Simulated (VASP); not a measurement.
All values below come from PBE GGA, VASP's PBE PAW potentials (set 64) (plane waves; VASP).

Input for VASP

**INCAR**
```
SYSTEM = ZrN
PREC = Accurate; ENCUT = 400; LREAL = .False.
LASPH = .True.
EDIFF = 1E-6; NELM = 100; ALGO = Normal
LMAXMIX = 4
ISMEAR = -1; SIGMA = 0.1
GGA = PE
ISIF = 2
LWAVE = .False.; LCHARG = .False.
```

File KPOINTS:
```
Automatic mesh
0
Gamma
12 12 12
0 0 0
```

POSCAR:
```
ZrN
3.2385490
  0.0000000000   0.7071067938   0.7071067938
  0.7071067938   0.0000000000   0.7071067938
  0.7071067938   0.7071067938   0.0000000000
Zr N
1 1
Cart
  0.0134230083  -0.0053768401  -0.0021559686
  0.6936837855   0.7124836339   0.7092627624
```

POTCAR, in this order: Zr_sv N (PBE.64 set). Program: vasp_std.

What VASP printed:

**OSZICAR**
```
       N       E                     dE             d eps       ncg     rms          rms(c)
DAV:   1     0.106229295660E+03    0.10623E+03   -0.82044E+03 20912   0.116E+03
DAV:   2    -0.182900905292E+02   -0.12452E+03   -0.11817E+03 24868   0.332E+02
DAV:   3    -0.235750392015E+02   -0.52849E+01   -0.52101E+01 28608   0.651E+01
DAV:   4    -0.237691189744E+02   -0.19408E+00   -0.19391E+00 27676   0.120E+01
DAV:   5    -0.237742103420E+02   -0.50914E-02   -0.50906E-02 28852   0.158E+00    0.225E+01
DAV:   6    -0.204276092065E+02    0.33466E+01   -0.17508E+01 24668   0.330E+01    0.956E+00
DAV:   7    -0.203579557711E+02    0.69653E-01   -0.11141E+00 27676   0.823E+00    0.645E+00
DAV:   8    -0.203445784302E+02    0.13377E-01   -0.21031E-01 24616   0.404E+00    0.101E+00
DAV:   9    -0.203379257860E+02    0.66526E-02   -0.57973E-02 26772   0.154E+00    0.414E-01
DAV:  10    -0.203376181224E+02    0.30766E-03   -0.47849E-03 23740   0.762E-01    0.219E-01
DAV:  11    -0.203375918537E+02    0.26269E-04   -0.30688E-04 23640   0.208E-01    0.395E-02
DAV:  12    -0.203375885351E+02    0.33186E-05   -0.67677E-06 29220   0.256E-02    0.334E-03
DAV:  13    -0.203375889870E+02   -0.45189E-06   -0.37016E-07 13844   0.737E-03
   1 F= -.20337589E+02 E0= -.20328317E+02  d E =-.185435E-01
```

File OUTCAR:
```
------------------------ aborting loop because EDIFF is reached ----------------------------------------
  FORCE on cell =-STRESS in cart. coord.  units (eV):
  Direction    XX          YY          ZZ          XY          YZ          ZX
  --------------------------------------------------------------------------------------
  Total        0.3332637      0.0347972     -0.0124587      0.0162386     -0.0029292      0.0065951
  in kB       22.2311620      2.3212336     -0.8310879      1.0832369     -0.1954000      0.4399446
  external PRESSURE =       7.9071025 kB  Pullay stress =       0.0000000 kB
  volume of cell :       24.02
      direct lattice vectors                 reciprocal lattice vectors
     0.000000000  2.290000000  2.290000000    -0.218340611  0.218340611  0.218340611
     2.290000000  0.000000000  2.290000000     0.218340611 -0.218340611  0.218340611
     2.290000000  2.290000000  0.000000000     0.218340611  0.218340611 -0.218340611
  FREE ENERGIE OF THE ION-ELECTRON SYSTEM (eV)
  ---------------------------------------------------
  free  energy   TOTEN  =       -20.3375889870 eV

  energy  without entropy=      -20.3190455255  energy(sigma->0) =      -20.32831726
```
(Selected blocks of OUTCAR.)

File OUTCAR:
```
 val. band max:       12.0090066892   @ k =   0.0833  -0.1667   0.2500

 cond. band min:      12.0140401212   @ k =  -0.4167  -0.1667  -0.2500


 Fermi energy:        12.0103802777

 k-point     1 :       0.0000    0.0000    0.0000
  band No.  band energies     occupation
      1     -37.5556      2.00000
      2     -15.1857      2.00000
      3     -15.1741      2.00000
      4     -15.1724      2.00000
      5      -4.2814      2.00000
      6       9.2017      2.00000
      7       9.2213      2.00000
      8       9.2425      2.00000
      9      11.6206      1.96024
     10      11.7603      1.84844
     11      11.7949      1.79215
     12      13.6368      0.00000

 k-point     2 :       0.0833    0.0000    0.0000
  band No.  band energies     occupation
      1     -37.5462      2.00000
      2     -15.2684      2.00000
      3     -15.1857      2.00000
      4     -15.1798      2.00000
      5      -4.1413      2.00000
      6       8.5969      2.00000
      7       8.8635      2.00000
      8       8.9464      2.00000
      9      11.7778      1.82206
     10      11.9035      1.48886
     11      11.9725      1.18740
     12      14.1570      0.00000

 k-point     3 :       0.0000    0.0833    0.0000
  band No.  band energies     occupation
      1     -37.5462      2.00000
      2     -15.2675      2.00000
      3     -15.1863      2.00000
      4     -15.1802      2.00000
      5      -4.1410      2.00000
      6       8.5636      2.00000
      7       8.8692      2.00000
      8       8.9906      2.00000
      9      11.7511      1.86078
     10      11.8800      1.57294
     11      11.9940      1.08179
     12      14.1633      0.00000

 k-point     4 :       0.0000    0.0000    0.0833
  band No.  band energies     occupation
      1     -37.5462      2.00000
      2     -15.2665      2.00000
      3     -15.1879      2.00000
      4     -15.1800      2.00000
      5      -4.1406      2.00000
      6       8.5358      2.00000
...
```

At this cut-off the stress carries a Pulay error, which pulls relaxed volumes low.

The structure is a typed ZrN crystal. The cell was not relaxed at this level, atoms are displaced from their ideal sites. The electron count is odd and the run is not spin-polarised, which forces a metal.
